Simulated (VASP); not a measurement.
Level of theory: PBE GGA, VASP's PBE PAW potentials (set 64) (plane waves; VASP).

The input files of a VASP run:

### INCAR
```
! general
SYSTEM  = Ga32As31P
PREC    = Normal
ENCUT   = 400   ! plane-wave cut-off (eV)
LREAL   = Auto
LASPH   = T   ! aspherical one-centre terms
ISYM    = 0
NELECT  = 258.0

! electronic loop
EDIFF   = 1E-5   ! SCF stop (eV)
NELM    = 100
NELMIN  = 4
ALGO    = Fast
LMAXMIX = 4   ! l cut-off of mixed one-centre charges

! smearing
ISMEAR  = 0   ! Gaussian
SIGMA   = 0.05   ! width (eV)

! functional
GGA     = PE

! ions
IBRION  = 2   ! conjugate gradients
NSW     = 60
ISIF    = 2
EDIFFG  = -0.03

! output
LWAVE   = F
LCHARG  = F
```

KPOINTS:
```
Automatic mesh
0
Gamma
1 1 1
0 0 0
```

### POSCAR
```
Ga32As31P
1.0
 11.5222104216   0.0000000000   0.0000000000
  0.0000000000  11.5222104216   0.0000000000
  0.0000000000   0.0000000000  11.5222104216
Ga As P
32 31 1
Cartesian
  5.7611052108   0.0000000000   0.0000000000
  8.6416578162   2.8805526054   0.0000000000
  8.6416578162   0.0000000000   2.8805526054
  0.0000000000   0.0000000000   0.0000000000
  2.8805526054   2.8805526054   0.0000000000
  5.7611052108   5.7611052108   0.0000000000
  8.6416578162   8.6416578162   0.0000000000
  2.8805526054   0.0000000000   2.8805526054
  5.7817414897   2.9306972652   2.8944944800
  8.5911559679   5.7174936444   2.8875120205
  5.7611052108   0.0000000000   5.7611052108
  8.5982997384   2.8583377837   5.7188647874
  8.6416578162   0.0000000000   8.6416578162
  0.0000000000   5.7611052108   0.0000000000
  2.8805526054   8.6416578162   0.0000000000
  0.0000000000   2.8805526054   2.8805526054
  2.8805526054   5.7611052108   2.8805526054
  5.7611052108   8.6416578162   2.8805526054
  0.0000000000   0.0000000000   5.7611052108
  2.8805526054   2.8805526054   5.7611052108
  5.7397775993   5.7651725511   5.7217683844
  8.6416578162   8.6416578162   5.7611052108
  2.8805526054   0.0000000000   8.6416578162
  5.7611052108   2.8805526054   8.6416578162
  8.6416578162   5.7611052108   8.6416578162
  0.0000000000   8.6416578162   2.8805526054
  0.0000000000   5.7611052108   5.7611052108
  2.8805526054   8.6416578162   5.7611052108
  0.0000000000   2.8805526054   8.6416578162
  2.8805526054   5.7611052108   8.6416578162
  5.7611052108   8.6416578162   8.6416578162
  0.0000000000   8.6416578162   8.6416578162
  7.2013815135   1.4402763027   1.4402763027
 10.0819341189   4.3208289081   1.4402763027
 10.0819341189   1.4402763027   4.3208289081
  1.4402763027   1.4402763027   1.4402763027
  4.3208289081   4.3208289081   1.4402763027
  7.2013815135   7.2013815135   1.4402763027
 10.0819341189  10.0819341189   1.4402763027
  4.3208289081   1.4402763027   4.3208289081
 10.0819341189   7.2013815135   4.3208289081
  7.2013815135   1.4402763027   7.2013815135
 10.0819341189   4.3208289081   7.2013815135
 10.0819341189   1.4402763027  10.0819341189
  1.4402763027   7.2013815135   1.4402763027
  4.3208289081  10.0819341189   1.4402763027
  1.4402763027   4.3208289081   4.3208289081
  4.3208289081   7.2013815135   4.3208289081
  7.2013815135  10.0819341189   4.3208289081
  1.4402763027   1.4402763027   7.2013815135
  4.3208289081   4.3208289081   7.2013815135
  7.2013815135   7.2013815135   7.2013815135
 10.0819341189  10.0819341189   7.2013815135
  4.3208289081   1.4402763027  10.0819341189
  7.2013815135   4.3208289081  10.0819341189
 10.0819341189   7.2013815135  10.0819341189
  1.4402763027  10.0819341189   4.3208289081
  1.4402763027   7.2013815135   7.2013815135
  4.3208289081  10.0819341189   7.2013815135
  1.4402763027   4.3208289081  10.0819341189
  4.3208289081   7.2013815135  10.0819341189
  7.2013815135  10.0819341189  10.0819341189
  1.4402763027  10.0819341189  10.0819341189
  7.1522623305   4.2840730569   4.3356464707
```

POTCAR, in this order: Ga As P (PBE.64 set). Program: vasp_gam.

The cell is charged, with a uniform compensating background. The supercell is sampled at Γ alone, which is coarse: total energies, pressure and levels can be off, energies of defects by several tenths of an eV.

**Question.** Estimate the energy per atom (σ→0).

**Answer.** 
```
Property                       Result
---------------------  --------------
energy per atom (σ→0)  -3.982 eV/atom
```

OSZICAR:
```
...
RMM:   4    -0.254847862033E+03    0.13578E-06   -0.83506E-05   297   0.189E-02
   8 F= -.25484786E+03 E0= -.25484786E+03  d E =-.163144E-02
       N       E                     dE             d eps       ncg     rms          rms(c)
DAV:   1    -0.254847998144E+03   -0.13598E-03   -0.22382E-02   360   0.278E-01    0.574E-02
RMM:   2    -0.254848125904E+03   -0.12776E-03   -0.15779E-03   325   0.735E-02    0.186E-02
RMM:   3    -0.254848153335E+03   -0.27431E-04   -0.28048E-04   346   0.314E-02    0.126E-02
RMM:   4    -0.254848153573E+03   -0.23783E-06   -0.33869E-05   227   0.121E-02
   9 F= -.25484815E+03 E0= -.25484815E+03  d E =-.192298E-02
```

The cell is a supercell with a defect, built from GaAs (zinc blende): P_As, charge -2. P has as many valence electrons as As, so the two added electrons fill the bottom of the host's conduction band, not a level bound to the defect. The run is not spin-polarised, so no state with unpaired spins was tried.
